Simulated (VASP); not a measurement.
A run of VASP 6.6.1 is set up as follows.

The input INCAR:

```
SYSTEM = Cd2CuO3
PREC     = Normal         ! precision mode
ENCUT    = 520            ! plane-wave cutoff, eV
EDIFF    = 1E-4           ! SCF threshold, eV
ISMEAR   = 0              ! smearing method
SIGMA    = 0.15           ! smearing width, eV
LREAL    = .False.        ! projectors in reciprocal space
LASPH    = .True.         ! aspherical terms in the spheres
NELM     = 60             ! most SCF steps
ALGO     = Fast           ! electronic algorithm
ISIF     = 3              ! what is computed and relaxed
LWAVE    = .False.        ! write WAVECAR
LCHARG   = .False.        ! write CHGCAR
GGA      = PE             ! functional
IBRION   = 2              ! ionic algorithm
NSW      = 24             ! ionic steps
EDIFFG   = -0.08          ! ionic threshold
```

KPOINTS

```
Automatic mesh
0
Gamma
  6 6 6
  0 0 0
```

File POSCAR:

```
Cd2CuO3
1.0
   -1.7050000000      1.7050000000      7.2300000000
    1.7050000000     -1.7050000000      7.2300000000
    1.7050000000      1.7050000000     -7.2300000000
Cd Cu O
2 1 3
Direct
    0.3330000000      0.3330000000      0.0000000000
    0.6670000000      0.6670000000      0.0000000000
    0.0000000000      0.0000000000      0.0000000000
    0.1600000000      0.1600000000      0.0000000000
    0.8400000000      0.8400000000      0.0000000000
    0.5000000000      0.5000000000      0.0000000000
```

Potentials or basis: VASP PAW PBE potentials, release 64 (Cd, Cu, O).

Run with:

```console
$ cat potpaw_PBE.64/Cd/POTCAR potpaw_PBE.64/Cu/POTCAR potpaw_PBE.64/O/POTCAR > POTCAR
$ mpirun -np 1 vasp_std > vasp.out
```

(1) Estimate the space group after relaxing (to 0.05 Å).

(2) Predict the relaxed cell.

(3) What does it give for the band gap on the k mesh?

(4) Predict the relaxed volume.

Results:

(1) I4/mmm (No. 139).

(2) a = 7.159 Å, b = 7.159 Å, c = 7.159 Å, α = 153.17°, β = 153.17°, γ = 38.31°.

(3) none (metal or under the smearing width).

(4) 12.44 Å³/atom.

Caveat: the k mesh is coarse (spacing up to 0.43 Å⁻¹), so the values aren't converged; an odd number of electrons without spin polarisation forces a metal; a magnetic or distorted state may lie lower; the run has no spin polarisation; semilocal functionals often make such compounds metallic where correlation or magnetic order opens a gap, which also shifts bond lengths.

Timing: the PBE cell relaxation behind this (6 atoms in its input) took 11 min of wall time on one MPI rank of Intel Xeon Platinum 8488C (Sapphire Rapids). The host was shared with other jobs.
